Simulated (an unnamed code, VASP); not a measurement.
# Cross-check of HfO2 between VASP and the unnamed code, part 2 of 2

One calculation is typed for both programs; each brings its own data sets. How far apart do they land? Of the first pair: The structure shown is the start of the unnamed-code relaxation below; VASP solves that cell, so the two are compared at the walk's first step.

VASP 6.6.1 and the unnamed code.

So far. Step 3 (VASP: single point, PBE, start cell, pair 1): The run ends at a pressure of -5.32 GPa, with forces up to 2.3 eV/Å.

### 6. VASP: single point, PBE, relaxed cell, pair 2

Level of this step: PBE; plane waves and PAW (Hf_pv, O) (VASP).

The same cell, functional, mesh and smearing now go to VASP, with its own data sets.

File INCAR:

```
SYSTEM = HfO2
PREC = Accurate
ENCUT = 600
EDIFF = 1E-06
NELM = 120
ISMEAR = -1
SIGMA = 0.05
LREAL = Auto
ALGO = Normal
GGA = PE
NBANDS = 160
LASPH = .TRUE.
LORBIT = 11
LWAVE = .FALSE.
LCHARG = .FALSE.
ISIF = 2
GGA_COMPAT = .FALSE.
EFERMI = MIDGAP
KPAR = 4
```

File POSCAR:

```
HfO2
1.0
    7.6647595114      0.1908314119     -0.1697875042
    0.1908314119      7.2693001892     -0.3019092329
   -0.1697875042     -0.3019092329      7.8342762353
Hf O
12 24
Direct
    0.5406861756      0.8994206319      0.7248099207
    0.3391481483      0.6491814428      0.9802371654
    0.0113206015      0.4660589623      0.1524611008
    0.1723443310      0.8724473007      0.3715952828
    0.9301916112      0.6778271866      0.6980105474
    0.7633485416      0.9010782655      0.0893961216
    0.8523731597      0.1861884547      0.5152695779
    0.4599111812      0.2006715319      0.2101216071
    0.0911760493      0.0842195724      0.9171738609
    0.2501504004      0.3640573339      0.5543824073
    0.6426073617      0.3495984923      0.8595062727
    0.5618156102      0.6508558540      0.3448239964
    0.6219418149      0.7040016247      0.8928960926
    0.5728728630      0.0975286688      0.9684630043
    0.2227233841      0.2645047122      0.0761364808
    0.4740685728      0.4074188705      0.4154386048
    0.8718033589      0.9235499814      0.8474247018
    0.5296406934      0.4527343925      0.1011847713
    0.1294627099      0.6163831596      0.5513177565
    0.7104980587      0.1037427428      0.2918804956
    0.8087727235      0.4291250023      0.6813882625
    0.2937221330      0.1211681068      0.3882288979
    0.0316772800      0.9506217226      0.1470154152
    0.9995646029      0.3385666731      0.3750869494
    0.1028850135      0.2116958552      0.6945261141
    0.4805255231      0.8462808182      0.1767586703
    0.3920075362      0.4465010490      0.7777633178
    0.2924301605      0.8883908590      0.8514987941
    0.0708244143      0.5996451461      0.9225909942
    0.8797810952      0.2857643932      0.9934838101
    0.7050988963      0.7407064410      0.5573386660
    0.9730719339      0.9338379360      0.5183018191
    0.8100752046      0.6618879726      0.2181360692
    0.2306851740      0.6267225863      0.2221979028
    0.6284402243      0.1428619747      0.6541975467
    0.3973954575      0.8095742828      0.5123100018
```

File KPOINTS:

```
Automatic mesh
0
Gamma
2 2 2
0 0 0
```

The projector-augmented-wave data sets are Hf_pv and O (PBE family, release 64).

Command:

```sh
> mpirun -np 4 vasp_std
```

Output:

```text
[... set-up lines as in an earlier step ...]
 entering main loop
       N       E                     dE             d eps       ncg     rms          rms(c)
DAV:   1     0.196872494790E+04    0.19687E+04   -0.16168E+05  2560   0.183E+03
DAV:   2    -0.277730763779E+03   -0.22465E+04   -0.21768E+04  3136   0.461E+02
DAV:   3    -0.425082258998E+03   -0.14735E+03   -0.14648E+03  2936   0.104E+02
DAV:   4    -0.428088434203E+03   -0.30062E+01   -0.29944E+01  3072   0.156E+01
[...]
DAV:  14    -0.361559396431E+03   -0.69523E-04   -0.10609E-04  2880   0.286E-02    0.628E-02
DAV:  15    -0.361559403221E+03   -0.67902E-05   -0.90966E-06  3016   0.107E-02    0.332E-02
DAV:  16    -0.361559403484E+03   -0.26287E-06   -0.25317E-06  2416   0.456E-03
   1 F= -.36155940E+03 E0= -.36155940E+03  d E =-.347550E-17
```

From OUTCAR (step 6):

```text
  Total       -8.2850307     -7.8425244     -8.2286571      0.0384691     -0.1591591      0.2292528
  in kB      -30.4918827    -28.8633010    -30.2844079      0.1415802     -0.5857624      0.8437326
  external PRESSURE =     -29.8798639 kB  Pullay stress =       0.0000000 kB

 POSITION                                       TOTAL-FORCE (eV/Angst)
 -----------------------------------------------------------------------------------
      4.19280      6.42251      5.31502         0.040519     -0.050844     -0.051441
      2.55694      4.48787      7.42587        -0.006748     -0.021574     -0.003867
      0.14982      3.34405      1.05179         0.057431     -0.032883     -0.031476
      1.42438      6.26278      2.61852         0.065798      0.001242      0.021875
      7.14053      4.89410      5.10583        -0.066248      0.000441     -0.021157
      6.00766      6.66889      0.29870         0.007323      0.022066      0.003017
      6.48128      1.36055      3.83583         0.015765      0.018785      0.002143
      3.52773      1.48307      1.50748        -0.001365      0.047052      0.033915
      0.55919      0.35271      7.14449        -0.059327      0.029289      0.031906
      1.89269      2.52681      4.19080        -0.015649     -0.018415     -0.002359
      4.84621      2.40447      6.51896         0.001613     -0.047474     -0.033144
      4.37184      4.73437      2.40956        -0.039811      0.049514      0.052257
      4.74978      4.96671      6.67705        -0.046064      0.093247     -0.022940
      4.24511      0.52590      7.46050         0.036183      0.018495      0.031651
[...]
-----------------------------------------------------------------------------------
    total drift:                                0.004270      0.003473     -0.003669

  FREE ENERGIE OF THE ION-ELECTRON SYSTEM (eV)
  ---------------------------------------------------
  free  energy   TOTEN  =      -361.5594034839 eV

  energy  without entropy=     -361.5594034839  energy(sigma->0) =     -361.55940348

[... 1 part as in an earlier step ...]

[... 2 further parts left out ...]
[key lines of the parts left out:]
E-fermi :   4.8169
```

The run ends at a pressure of -2.99 GPa, with forces up to 0.11 eV/Å.

### 7. Side by side

What differs besides the data sets and the points named for the pairs above, as far as they apply: the data sets hold 456 valence electrons in the unnamed code (on its PAW soft_1 files) and 264 in VASP; the cutoff is 420 eV in the unnamed code and 600 eV in VASP (PREC = Accurate, projectors in real space); the unnamed code's pressure holds a Pulay correction, VASP's none. Total energies have different zeros and are not compared.

Compared:

| quantity | unnamed code | VASP | difference |
| --- | --- | --- | --- |
| pressure (GPa) | 0.02 | -2.99 | +3.00 |
| gap on the k mesh (eV) | 4.034 | 3.996 | +0.038 |

Forces on 7 of the 36 atoms, those with the largest forces and the largest differences (eV/Å; atoms numbered as in POSCAR):

```
atom        unnamed x, y, z           VASP x, y, z
 O13   0.000, 0.003, -0.001  -0.046, 0.093, -0.023
 O16  0.000, -0.001, -0.001  -0.066, 0.008, -0.071
 O17    0.008, 0.002, 0.000   0.068, -0.049, 0.061
 O19  0.004, -0.001, -0.004  -0.040, -0.070, 0.060
 O26   0.000, -0.004, 0.001   0.046, -0.095, 0.026
 O32   -0.004, 0.001, 0.004   0.040, 0.072, -0.062
 O34  -0.008, -0.003, 0.000  -0.066, 0.050, -0.059
```

The forces differ by 39 meV/Å r.m.s., where the r.m.s. force is 0.005 eV/Å in the unnamed code and 0.039 eV/Å in VASP: the atoms lie near their places of rest in the unnamed code, so a percentage would say little (all taken over all components). A gap on the mesh is an upper bound, since the band edges may lie between its points; neither run holds spin-orbit coupling, which can move the band edges of a compound of Hf.

### 8. Results

```json
{"r.m.s. force difference (single point, PBE, start cell, pair 1)": "8.8 % of the r.m.s. force", "r.m.s. force difference (single point, PBE, relaxed cell, pair 2)": "39 meV/Å", "difference in pressure (single point, PBE, relaxed cell, pair 2)": "3.0 GPa"}
```

**Reading.** The r.m.s. force difference is 39 meV/Å (single point, PBE, relaxed cell, pair 2), beyond the 12 meV/Å picked in this series as the mark of a large difference. The data sets hold unlike numbers of valence electrons (456 in the unnamed code and 264 in VASP), so part of the differences may come from the potentials. What causes the difference of the single point, PBE, start cell, pair 1 pair stays open here. By the marks of this series, far apart in the single point, PBE, relaxed cell, pair 2 pair: the r.m.s. force difference, 39 meV/Å and the difference in pressure, 3.0 GPa. What causes the difference of the single point, PBE, relaxed cell, pair 2 pair stays open here. Such differences can come from data sets, numerical settings and the points named under the comparisons, not from the functional's error against experiment.

[Lines on the potential files, build, host, timing and source positions are cut from VASP's logs without a mark.]

[Logs are printed without paths, hosts, clocks, repeated set-up lines and the standing remarks that a program may print on its own settings, such as how far it seeks lower states.]

[Hosts, paths, dates, database ids (printed as entryN), source tags and the programs' standing remarks are cut or masked in the printed files.]

[VASP runs that did not converge can be left out without a line of their own.]
